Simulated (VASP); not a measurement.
Here is the system:

```
Al2ZnO4
1.0
    0.00000     4.04889     4.04889
    4.04889     0.00000     4.04889
    4.04889     4.04889     0.00000
Al Zn O
4 2 8
Direct
  0.62500   0.12500   0.62500
  0.12500   0.62500   0.62500
  0.62500   0.62500   0.12500
  0.62500   0.62500   0.62500
  0.00000   0.00000   0.00000
  0.25000   0.25000   0.25000
  0.38902   0.83294   0.38902
  0.41706   0.86098   0.86098
  0.38902   0.38902   0.83294
  0.86098   0.41706   0.86098
  0.38902   0.38902   0.38902
  0.86098   0.86098   0.86098
  0.83294   0.38902   0.38902
  0.86098   0.86098   0.41706
```

Computed with PBEsol GGA, VASP's PBE PAW potentials (set 64) (plane waves; VASP). Run with LREAL = Auto, 520 eV cut-off, Gaussian smearing of 0.050 eV, potentials Al Zn O.

### Question
Predict the band gap (along the path) with the smallest direct gap where there is one.

### Answer

| Property | Value |
|---|---|
| band gap (along the path) | 3.96 eV |
| smallest direct gap (along the path) | 3.97 eV |

The compound is ZnAl2O4 in the spinel structure. It was relaxed first.
